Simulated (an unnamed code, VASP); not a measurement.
# Hf (Hf strained to the junction's net) in two plane-wave programs

Wanted: the spread between two codes on one cell, functional and k mesh. The structure shown is the end of the unnamed-code relaxation below.

Calculated with the unnamed code; plane waves, with VASP 6.6.1 beside it; PBE.

## 1. The structure

It takes space group P6_3/mmc (No. 194, hexagonal). Conventional cell: a = 3.190 Å, b = 3.190 Å, c = 5.090 Å, α = 90.00°, β = 90.00°, γ = 120.00°. Nearest to Hf lie 12 Hf at 3.14 to 3.19 Å.

## 2. The unnamed code: relaxation, PBE

The unnamed code runs on its default PAW (the set named soft_2) files.

This run makes the geometry at which the two programs are then compared.

Contents of input.yaml:

```yaml
crystal:
  lattice:
    - [3.19, 0.0, 0.0]
    - [-1.595, 2.7626210381, 0.0]
    - [0.0, 0.0, 5.061046875]
  atoms:
    - { symbol: Hf, position: [0.0, 0.0, 0.0] }
    - { symbol: Hf, position: [0.3333333333, 0.6666666667, 0.5] }
kpoints:
  mp_grid: { grid: [12, 12, 6] }
scf:
  occupations: { method: fermi_dirac, width: 0.1 }
  max_iter: 150
hamiltonian:
  xc: pbe
relax:
  f_tol: 0.01
  max_steps: 40
  cell: { fix: [a, b, angles] }
```

Command:

```console
$ dft run input.yaml --threads 4 --pin off --max-ram 10240MiB --backend cpu --events-out ev --progress --plain --runs-dir out
```

Numbers of over 12 decimals in the logs are rounded to 6 here.

The program printed:

```text
Engine: dft, aarch64-unknown-linux-gnu
Pseudopotentials: kind: paw
Pseudopotential: Hf, paw, valence charge 26, recommended cutoff 420 eV (normal), Hf.paw
Functional definition: PBE
  parameter kappa = 0.804
  parameter beta = 0.066725
  exchange = pbe_x(kappa = kappa, mu = beta*pi^2/3)
  correlation = pbe_c(beta = beta)
Crystal: 2 atoms, lattice volume = 44.602 Å³
Basis set: ecut = 420 eV, 881 PW (Γ), exchange–correlation on 48×48×72 points (8 copies of the dense FFT grid, shifted against one another)
Bands: 32, of which v1, the nominal top of the filled ones, is band 26 counted from 1 (25 counted from 0)
Symmetry: 24 space group operations
Space group: P63/mmc (ITA 194), of the structure as read, at distance tolerance 3.5e-5 Å
k-points: 76 of 864
Non-local potential: Hf, projectors of the file, l = 0: 3, l = 1: 2, l = 2: 2, l = 3: 3
PAW form: soft (Blöchl's): semilocal exchange-correlation on the pseudo side does not see the compensation charge
PAW one-centre angular grid: Hf, 590 points (default); XC on 64 Gauss nodes
Initial density: superposition of atomic densities (neutral atoms: chi_scale 0, normalization atom), corrected by the library's trained network
Initial wavefunctions: pseudopotential atomic-orbital guess
Functional: x = pbe(κ = 0.804, μ = 0.219515), c = pbe(β = 0.066725)
SCF iter   1: F=—  HF=-31442.748156 eV  |F-HF|=—  |Δ(HF+E_count)|=         —  Δρ=2.88e-3  dr2=1.77e-3  ethr=1.77e-3  ⟨swp⟩=4.5  Hψ=8002  notcnv=0
preconditioner: auto → Kerker (q_TF=auto, 2.799 Å⁻¹)  [metal: Δε(μ)=0.022 eV  Ē_g=17.570 eV  σ=0.100 eV  W_gap=0.05  n_scr=22 (ndim 8)  ℏωp=38.5 eV  f_vac=0.000  D(μ)=1.67/eV (n_scr^D=22)]
SCF iter   2: F=—  HF=-31442.748453 eV  |F-HF|=—  |Δ(HF+E_count)|=   2.97e-4  Δρ=1.81e-3  dr2=7.78e-4  ethr=3.41e-6  ⟨swp⟩=2.6  Hψ=4717  notcnv=0
SCF iter   3: F=—  HF=-31442.748684 eV  |F-HF|=—  |Δ(HF+E_count)|=   2.31e-4  Δρ=3.07e-4  dr2=3.85e-5  ethr=1.50e-6  ⟨swp⟩=3.0  Hψ=4446  notcnv=0
SCF iter   4: F=—  HF=-31442.748686 eV  |F-HF|=—  |Δ(HF+E_count)|=   1.20e-6  Δρ=1.76e-4  dr2=7.59e-6  ethr=7.41e-8  ⟨swp⟩=2.0  Hψ=4414  notcnv=0
SCF iter   5: F=—  HF=-31442.748684 eV  |F-HF|=—  |Δ(HF+E_count)|=   1.38e-6  Δρ=5.46e-5  dr2=6.76e-7  ethr=1.46e-8  ⟨swp⟩=2.0  Hψ=3801  notcnv=0
SCF iter   6: F=-31442.748685 eV  HF=-31442.748685 eV  |F-HF|=7.12e-9  |Δ(HF+E_count)|=   5.06e-7  Δρ=1.27e-5  dr2=3.48e-8  ethr=1.92e-10  ⟨swp⟩=5.9  Hψ=10563  notcnv=0
SCF 1 converged in 6 iterations: F = -31442.748685 eV  dr2 = 3.48e-8
  greatest PAW one-centre occupation: 0.998 electrons in one spin orbital (limit 2), on the Hf atom at site 1 (counted from 0), in its partial waves of l = 0
relax step   1: F+E_penalty+E_count = -31442.74868466 eV  Δ(F+E_penalty+E_count) = +0.000e0 eV  max|allowed force component| = 1.203e-16 eV/Å  Δτ_max = 0.0000 Å  P = +1.218 GPa  Ω = 44.602 Å³  fix = [a, b, alpha, beta, gamma]  reactions: a +1.276, b +1.276 GPa  (6 SCF iters, dr2 threshold 1.00e-7 eV, accepted)
[...]
relax step   2: F+E_penalty+E_count = -31442.74884322 eV  Δ(F+E_penalty+E_count) = -1.586e-4 eV  max|allowed force component| = 1.943e-16 eV/Å  Δτ_max = 0.0000 Å  P = +0.090 GPa  Ω = 45.056 Å³  energy of the carried Pulay correction = -1.271e-4 eV  fix = [a, b, alpha, beta, gamma]  reactions: a +0.577, b +0.577 GPa  (5 SCF iters, dr2 threshold 2.00e-7 eV, accepted)
[...]
relax step   3: F+E_penalty+E_count = -31442.74946658 eV  Δ(F+E_penalty+E_count) = -6.234e-4 eV  max|allowed force component| = 1.480e-16 eV/Å  Δτ_max = 0.0000 Å  P = +0.585 GPa  Ω = 44.854 Å³  energy of the carried Pulay correction = -7.073e-5 eV  fix = [a, b, alpha, beta, gamma]  reactions: a +0.883, b +0.883 GPa  (4 SCF iters, dr2 threshold 2.00e-7 eV, accepted)
[...]
relax step   4: F+E_penalty+E_count = -31442.74954131 eV  Δ(F+E_penalty+E_count) = -7.473e-5 eV  max|allowed force component| = 1.573e-16 eV/Å  Δτ_max = 0.0000 Å  P = +0.585 GPa  Ω = 44.854 Å³  fix = [a, b, alpha, beta, gamma]  reactions: a +0.883, b +0.883 GPa  stress off target by 1.18e-2 GPa on what of the cell is left free  SCF on the basis re-selected at this cell (its energy is not comparable with the rows above)  (6 SCF iters)
basis re-selected at this cell: Δ(F+E_penalty+E_count) = -7.473e-5 eV, ΔP = +0.000 GPa vs the last step (what re-selecting the basis moved, of the pressure what is left beyond the Pulay correction that the steps carried, after the strain that the cell walked since its last selection, with what the two solves' SCF thresholds leave and, on support functions, any second-order correction that the steps lacked; it is no m [...]
SCF converged after 6 iterations
Free energy (F): -31442.749541 eV
Harris-Foulkes:  -31442.749541 eV  (|F-HF|=0.00e0)
Internal energy: -31442.692099 eV  (E = F + TS)
E sigma→0 (E₀):  -31442.720820 eV
Entropy (-TS):   -0.057443 eV (-28.721 meV/atom)
Fermi energy:    19.834667 eV
--- Per-component energies (eV) ---
  E_band       = 69.639779
  E_kinetic    = 848.359140
  E_local      = -10154.602237  (includes V_loc(G=0)·N_el)
  E_nonlocal   = -2488.703936
  E_hartree    = 4776.615600
  E_xc         = -600.273663
  E_vxc        = -532.446368  (∫ρ·V_xc dr)
  E_paw        = -13855.619444  (= ΣΔE_a)
  E_vpaw       = 2843.801971  (= ΣTr[D̂ρ^β])
  E_aug_tail   = -0.000002  (compensation charges beyond the density's cutoff)
  E_ewald      = -9968.467555
  E_smearing   = -0.057443  (= −TS)
  E_closure    = -0.000000  (closes the sum)
  Σ components = -31442.749541   (vs F -31442.749541, Δ=0.00e0)
--- Forces (eV/Å), atoms counted from 1 ---
  atom   1  Hf     0.00000000    -0.00000000     0.00000000
  atom   2  Hf     0.00000000     0.00000000     0.00000000
  max |Σ_I F_I| component: 1.85e-17 eV/Å
--- Stress (GPa, compression-positive) ---
        0.883285      -0.000000       0.000000
       -0.000000       0.883285       0.000000
        0.000000       0.000000      -0.011813
  P = ⅓ Tr σ = 0.5849 GPa (5.849 kbar)
--- Relaxed structure (3 steps of the walk, 3 accepted, 1 SCFs on fresh bases) ---
  F+E_penalty+E_count = -31442.74954131 eV   max|allowed force component| = 1.573e-16 eV/Å   (the final SCF, on the basis selected at the relaxed cell)
  cell:  # Å, volume = 44.8536 Å³
    - [3.190000, 0, 0.0]
    - [-1.595000, 2.762621, 0.0]
    - [0.0, 0.0, 5.089625]
  atoms:
    - { symbol: Hf, position: [9.251858539620026e-18, -5.0885221963063393e-17, 0.0] }
    - { symbol: Hf, position: [0.333333, 0.666667, 0.500000] }
```

Elapsed: 4.2 s, on 4 threads of Arm Neoverse V2, shared host; peak memory 0.41 GiB.

Reading the cycles: dr2 is the Hartree energy of the density residual (eV), the measure of convergence; HF is the Harris–Foulkes estimate of the energy, which meets the free energy F at convergence.

## 3. VASP: single point, PBE

The same cell, functional, mesh and smearing now go to VASP, with its own data sets.

Lines of VASP's logs that name or quote its potential files are left out.

Contents of INCAR:

```
SYSTEM = Hf
PREC = Accurate
ENCUT = 500
EDIFF = 1E-06
NELM = 120
ISMEAR = -1
SIGMA = 0.1
LREAL = .FALSE.
ALGO = Normal
GGA = PE
NBANDS = 16
LASPH = .TRUE.
LORBIT = 11
LWAVE = .FALSE.
LCHARG = .FALSE.
ISIF = 2
GGA_COMPAT = .FALSE.
```

Contents of POSCAR:

```
Hf
1.0
    3.1900000000      0.0000000000      0.0000000000
   -1.5950000000      2.7626210381      0.0000000000
    0.0000000000      0.0000000000      5.0896249508
Hf
2
Direct
    0.0000000000      1.0000000000      0.0000000000
    0.3333333334      0.6666666666      0.5000000000
```

Contents of KPOINTS:

```
Automatic mesh
0
Gamma
12 12 6
0 0 0
```

The projector-augmented-wave data sets are Hf_pv (PBE family, release 64).

Command:

```console
$ mpirun -np 1 vasp_std
```

The program printed:

```text
[banner, memory and clock lines left out]
running    1 mpi-ranks, on    1 nodes
 distrk:  each k-point on    1 cores,    1 groups
 distr:  one band on    1 cores,    1 groups

 POSCAR found type information on POSCAR Hf
 POSCAR found :  1 types and       2 ions
 LDA part: xc-table for (Slater+PW92), standard interpolation
 POSCAR, INCAR and KPOINTS ok, starting setup
 FFT: planning ... GRIDC
 FFT: planning ... GRID_SOFT
 FFT: planning ... GRID
 WAVECAR not read
 entering main loop
       N       E                     dE             d eps       ncg     rms          rms(c)
DAV:   1     0.473279138834E+02    0.47328E+02   -0.11061E+04  2432   0.114E+03
DAV:   2    -0.189497867622E+02   -0.66278E+02   -0.64859E+02  3272   0.250E+02
DAV:   3    -0.205771638696E+02   -0.16274E+01   -0.16211E+01  3192   0.270E+01
DAV:   4    -0.205902740940E+02   -0.13110E-01   -0.13108E-01  3056   0.298E+00
DAV:   5    -0.205904489125E+02   -0.17482E-03   -0.17480E-03  3240   0.282E-01    0.650E+01
DAV:   6    -0.200667199753E+02    0.52373E+00   -0.49742E-01  2888   0.480E+00    0.385E+01
DAV:   7    -0.198855655759E+02    0.18115E+00   -0.83984E-01  2944   0.598E+00    0.184E+00
DAV:   8    -0.198752204335E+02    0.10345E-01   -0.54173E-02  2800   0.159E+00    0.355E-01
DAV:   9    -0.198753267518E+02   -0.10632E-03   -0.11264E-03  3344   0.250E-01    0.194E-01
DAV:  10    -0.198753124794E+02    0.14272E-04   -0.55318E-05  2856   0.526E-02    0.219E-01
DAV:  11    -0.198753164400E+02   -0.39606E-05   -0.56639E-06  3176   0.187E-02    0.114E-02
DAV:  12    -0.198753164696E+02   -0.29652E-07   -0.37318E-07  1744   0.445E-03
   1 F= -.19875316E+02 E0= -.19846571E+02  d E =-.574909E-01
```

From OUTCAR (step 3):

```text
ion  position               nearest neighbor table
   1  0.000  0.000  0.000-   2 3.14   2 3.14   2 3.14   2 3.14   2 3.14   2 3.14
   2  0.333  0.667  0.500-   1 3.14   1 3.14   1 3.14   1 3.14   1 3.14   1 3.14

  LATTYP: Found a hexagonal cell.
 ALAT       =     3.1900000000
 C/A-ratio  =     1.5954937150

 Subroutine GETGRP returns: Found 24 space group operations
 (whereof 12 operations were pure point group operations)

The static configuration has the point symmetry D_3h.
 The point group associated with its full space group is D_6h.

 Found     76 irreducible k-points:

   k-points           NKPTS =     76   k-points in BZ     NKDIM =     76   number of bands    NBANDS=     16

   dimension x,y,z NGX =    24 NGY =   24 NGZ =   40
   dimension x,y,z NGXF=    48 NGYF=   48 NGZF=   80

   ENCUT  =  500.0 eV  36.75 Ry    6.06 a.u.   5.82  5.82  9.28*2*pi/ulx,y,z

   NELECT =      20.0000    total number of electrons

 k-points in reciprocal lattice and weights: Automatic mesh
   0.00000000  0.00000000  0.00000000       0.001
   0.08333333 -0.00000000  0.00000000       0.007
   0.16666667 -0.00000000  0.00000000       0.007
   0.25000000 -0.00000000  0.00000000       0.007
   0.33333333  0.00000000  0.00000000       0.007
   0.41666667 -0.00000000  0.00000000       0.007
   0.50000000 -0.00000000  0.00000000       0.003
   0.08333333  0.08333333  0.00000000       0.007
   0.16666667  0.08333333  0.00000000       0.014
[...]
0.33333333  0.25000000  0.50000000       0.014
   0.33333333  0.33333333  0.50000000       0.002

 average (electrostatic) potential at core
       1 -37.4089       2 -37.4089

 E-fermi :   4.8844

 k-point     1 :       0.0000    0.0000    0.0000
  band No.  band energies     occupation
    ...
      4     -25.3150      2.00000
      5     -25.3057      2.00000
      6     -25.3057      2.00000
      7      -2.4719      2.00000
      8       1.1776      2.00000
      9       5.4665      0.00592
     10       6.0992      0.00001
     11       6.0992      0.00001
     12       6.2801      0.00000
     13       6.8955      0.00000
    ...

 k-point     2 :       0.0833   -0.0000    0.0000
  band No.  band energies     occupation
    ...
      4     -25.3467      2.00000
      5     -25.3228      2.00000
      6     -25.3112      2.00000
      7      -2.2613      2.00000
      8       1.3871      2.00000
      9       5.2003      0.08153
     10       5.5869      0.00178
     11       6.2980      0.00000
     12       6.6147      0.00000
     13       6.7232      0.00000
    ...

 k-point     3 :       0.1667   -0.0000    0.0000
  band No.  band energies     occupation
    ...
      6     -25.3270      2.00000
      7      -1.6605      2.00000
      8       1.9463      2.00000
      9       4.5596      1.92524
     10       4.8993      0.92568
     11       6.1171      0.00001
     12       6.8358      0.00000
     13       6.8833      0.00000
     14       6.9616      0.00000
     15       7.2247      0.00000
    ...

  Total        0.1328810      0.1328810     -0.1462832     -0.0000000      0.0000000      0.0000000
  in kB        4.7465225      4.7465225     -5.2252521     -0.0000000      0.0000000      0.0000000
  external PRESSURE =       1.4225976 kB  Pullay stress =       0.0000000 kB

  energy-cutoff  :      500.00
  volume of cell :       44.85
      direct lattice vectors                 reciprocal lattice vectors
     3.190000000  0.000000000  0.000000000     0.313479624  0.180987545  0.000000000
    -1.595000000  2.762621038  0.000000000     0.000000000  0.361975090  0.000000000
     0.000000000  0.000000000  5.089624951     0.000000000  0.000000000  0.196478131

 POSITION                                       TOTAL-FORCE (eV/Angst)
 -----------------------------------------------------------------------------------
      0.00000      0.00000      0.00000        -0.000000     -0.000000      0.000000
      0.00000      1.84175      2.54481         0.000000      0.000000      0.000000
 -----------------------------------------------------------------------------------
    total drift:                               -0.000000      0.000000      0.000000

  FREE ENERGIE OF THE ION-ELECTRON SYSTEM (eV)
  ---------------------------------------------------
  free  energy   TOTEN  =       -19.8753164696 eV

  energy  without entropy=      -19.8178255976  energy(sigma->0) =      -19.84657103

 total charge
# of ion       s       p       d       tot
------------------------------------------
    1        0.393   6.386   1.544   8.323
    2        0.393   6.386   1.544   8.323
--------------------------------------------------
tot          0.786  12.772   3.087  16.645

[... 3 further parts left out ...]
```

Harder data sets than Hf_pv exist (the GW ones), and pressures, volumes and forces can shift noticeably with them.

## 4. Differences

Known differences besides the potentials themselves: the data sets hold 52 valence electrons in the unnamed code (on its default PAW (the set named soft_2) files) and 20 in VASP; the cutoff is 420 eV in the unnamed code and 500 eV in VASP; the unnamed code's pressure holds a Pulay correction, VASP's none. Total energies have different zeros and are not compared.

Compared:

```csv
quantity,unnamed code,VASP,difference
pressure (GPa),0.58,0.14,+0.44
```

## 5. Results

- difference in pressure (single point, PBE): 0.44 GPa

The difference in pressure is 0.44 GPa (single point, PBE), within the 1 GPa picked in this series as the mark of a large difference. The data sets hold unlike numbers of valence electrons (52 in the unnamed code and 20 in VASP), so part of the differences may come from the potentials. Such differences can come from data sets, numerical settings and the points named under the comparisons, not from the functional's error against experiment.

[Lines on the potential files, build, host, timing and source positions are cut from VASP's logs without a mark.]

[Logs are printed without paths, hosts, clocks, repeated set-up lines and the standing remarks that a program may print on its own settings, such as how far it seeks lower states.]

[Hosts, paths, dates, database ids (printed as entryN), source tags and the programs' standing remarks are cut or masked in the printed files.]

[VASP runs that did not converge can be left out without a line of their own.]
